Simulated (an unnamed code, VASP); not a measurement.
# WSO (2H-WOS monolayer) in two plane-wave programs, part 2 of 2

One calculation is typed for both programs; each brings its own data sets. How far apart do they land? Of the first pair: The structure shown is the start of the unnamed-code relaxation below; VASP solves that cell, so the two are compared at the walk's first step.

VASP 6.6.1 and the unnamed code.

So far: The starting structure; the unnamed code: relaxation, r2SCAN with D4; VASP: single point, r2SCAN with D4, start cell, pair 1.

## Step 4: Comparison

Known differences besides the potentials themselves: VASP keeps PBE cores, the unnamed code makes them for the functional; the unnamed code cuts the interaction across the vacuum, VASP repeats the sheet with a dipole correction (LDIPOL); the data sets hold 26 valence electrons in the unnamed code (on its default PAW (the set named soft_2) files) and 18 in VASP; the cutoff is 500 eV in the unnamed code and 580 eV in VASP. Total energies have different zeros and are not compared.

Forces (eV/Å; atoms numbered as in POSCAR):

| atom | unnamed code x, y, z | VASP x, y, z |
| --- | --- | --- |
| S1 | 0.000, 0.000, 3.541 | 0.000, 0.000, 3.622 |
| W2 | 0.000, 0.000, -1.733 | 0.000, 0.000, -1.839 |
| O3 | 0.000, 0.000, -1.808 | 0.000, 0.000, -1.783 |

The forces differ by 46 meV/Å r.m.s., which is 3.1 % of the r.m.s. force of 1.479 eV/Å (both taken over all components). Where the cell holds vacuum, a pressure given here is an average over it and none of the material.

## Step 5: What the set-up changes

Further runs change the set-up of one program: the unnamed code's method, potentials or start, or VASP's data sets, cutoff or form of LDA. The table gives that difference for each run.

```
                                  run  r.m.s. force difference (meV/Å)
                             as above                               46
VASP with the data sets S, W_sv and O                               69
```

## Step 6: unnamed code: relaxation, r2SCAN with D4

This run makes the geometry at which the two programs are then compared.

The structure compared here is the end of the unnamed-code relaxation.

This is the run of step 2 again, met here at its other cell.

## Step 7: VASP: single point, r2SCAN with D4, relaxed cell, pair 2

The same cell, functional, mesh and smearing now go to VASP, with its own data sets.

The input, INCAR:

```
SYSTEM = WSO
PREC = Accurate
ENCUT = 580
EDIFF = 1E-06
NELM = 120
ISMEAR = -1
SIGMA = 0.05
LREAL = .FALSE.
ALGO = Normal
METAGGA = R2SCAN
IVDW = 13
VDW_S6 = 1
VDW_S8 = 0.6018749
VDW_A1 = 0.51559235
VDW_A2 = 5.77342911
LASPH = .TRUE.
NBANDS = 15
LORBIT = 11
LWAVE = .FALSE.
LCHARG = .FALSE.
ISIF = 2
LDIPOL = .TRUE.
IDIPOL = 3
DIPOL = 0.5 0.5 0.503
LVHAR = .TRUE.
GGA_COMPAT = .FALSE.
EFERMI = MIDGAP
NELMDL = -8
LMIXTAU = .TRUE.
KPAR = 2
```

The input, POSCAR:

```
WSO
1.0
    2.9865115817      0.0000000000      0.0000000000
   -1.4932557908      2.5863948984      0.0000000000
    0.0000000000      0.0000000000     37.0222038590
S W O
1 1 1
Direct
    0.3333333333      0.6666666667      0.4630627852
    1.0000000000      0.0000000000      0.5069360327
    0.3333333333      0.6666666667      0.5381331062
```

The input, KPOINTS:

```
Automatic mesh
0
Gamma
12 12 1
0 0 0
```

Potentials, in the order of the species: S, W and O (PBE family, release 64).

Command:

```sh
$ mpirun -np 2 vasp_std
```

Numbers of over 12 decimals in the logs are rounded to 6 here.

The program printed:

```text
[banner, memory and clock lines left out]
running    2 mpi-ranks, on    1 nodes
[...]
[... a notice as in an earlier step ...]

 LDA part: xc-table for (None), standard interpolation
 POSCAR, INCAR and KPOINTS ok, starting setup
[...]
entering main loop
       N       E                     dE             d eps       ncg     rms          rms(c)
DAV:   1     0.116830036356E+03    0.11683E+03   -0.64520E+03   594   0.920E+02
DAV:   2    -0.522624575175E+02   -0.16909E+03   -0.15449E+03  1016   0.180E+02
DAV:   3    -0.750812645507E+02   -0.22819E+02   -0.22606E+02   829   0.916E+01
DAV:   4    -0.755138739170E+02   -0.43261E+00   -0.43028E+00   739   0.150E+01
[...]
DAV:  64    -0.694600501820E+02    0.14059E-03   -0.45460E-04   591   0.174E-01    0.399E-02
DAV:  65    -0.694600537295E+02   -0.35475E-05   -0.36037E-06   801   0.160E-02    0.387E-02
DAV:  66    -0.694600530238E+02    0.70572E-06   -0.56710E-08   579   0.215E-03
   1 F= -.69706706E+02 E0= -.69706706E+02  d E =-.281390E-08
```

Parts of OUTCAR (step 7):

```text
  Edisp (eV):   -0.24665

  Total      -0.07091    -0.07091     0.03306    -0.00000     0.00000     0.00000
  in kB      -0.39730    -0.39730     0.18520    -0.00000     0.00000     0.00000
  external pressure =       -0.20 kB  Pullay stress =        0.00 kB

 POSITION                                       TOTAL-FORCE (eV/Angst)
 -----------------------------------------------------------------------------------
     -0.00000      1.72426     17.14360         0.000000     -0.000000      0.064708
      0.00000      0.00000     18.76789         0.000000      0.000000     -0.148598
     -0.00000      1.72426     19.92287        -0.000000      0.000000      0.083890
 -----------------------------------------------------------------------------------
    total drift:                                0.000001      0.000000     -0.021768

  FREE ENERGIE OF THE ION-ELECTRON SYSTEM (eV)
  ---------------------------------------------------
  free  energy   TOTEN  =       -69.7067061313 eV

  energy  without entropy=      -69.7067061285  energy(sigma->0) =      -69.70670613

[... 1 part as in an earlier step ...]

[... 2 further parts left out ...]
[key lines of the parts left out:]
E-fermi :  -3.2823
```

## Step 8: Differences

What differs besides the data sets and the points named for the pairs above, as far as they apply: the data sets hold 26 valence electrons in the unnamed code (on its default PAW (the set named soft_2) files) and 18 in VASP. Total energies have different zeros and are not compared.

Compared:

| quantity | unnamed code | VASP | difference |
| --- | --- | --- | --- |
| gap on the k mesh (eV) | 1.696 | 1.654 | +0.042 |

Forces (eV/Å; atoms numbered as in POSCAR):

| atom | unnamed code x, y, z | VASP x, y, z |
| --- | --- | --- |
| S1 | 0.000, 0.000, 0.000 | 0.000, 0.000, 0.065 |
| W2 | 0.000, 0.000, 0.000 | 0.000, 0.000, -0.149 |
| O3 | 0.000, 0.000, 0.000 | 0.000, 0.000, 0.084 |

The forces differ by 61 meV/Å r.m.s., where the r.m.s. force is 0.000 eV/Å in the unnamed code and 0.061 eV/Å in VASP: the atoms lie near their places of rest in the unnamed code, so a percentage would say little (all taken over all components). A gap on the mesh is an upper bound, since the band edges may lie between its points; neither run holds spin-orbit coupling, which can move the band edges of a compound of W. VASP's last cycles still show a density residual of 4e-03, so its state may not be settled. Where the cell holds vacuum, a pressure given here is an average over it and none of the material.

## Step 9: Summary of results

* r.m.s. force difference (single point, r2SCAN with D4, start cell, pair 1): 3.1 % of the r.m.s. force
* r.m.s. force difference (single point, r2SCAN with D4, relaxed cell, pair 2): 61 meV/Å
* difference in gap on the k mesh (single point, r2SCAN with D4, relaxed cell, pair 2): 0.042 eV

The r.m.s. force difference is 61 meV/Å (single point, r2SCAN with D4, relaxed cell, pair 2), beyond the 12 meV/Å picked in this series as the mark of a large difference. The data sets hold unlike numbers of valence electrons (26 in the unnamed code and 18 in VASP), so part of the differences may come from the potentials. Single point, r2SCAN with D4, start cell, pair 1, VASP with the data sets S, W_sv and O: r.m.s. force difference goes from 46 to 69 meV/Å. What causes the difference of the single point, r2SCAN with D4, relaxed cell, pair 2 pair stays open here. Such differences can come from data sets, numerical settings and the points named under the comparisons, not from the functional's error against experiment.

[Lines on the potential files, build, host, timing and source positions are cut from VASP's logs without a mark.]

[Logs are printed without paths, hosts, clocks, repeated set-up lines and the standing remarks that a program may print on its own settings, such as how far it seeks lower states.]

[Hosts, paths, dates, database ids (printed as entryN), source tags and the programs' standing remarks are cut or masked in the printed files.]

[VASP runs that did not converge can be left out without a line of their own.]
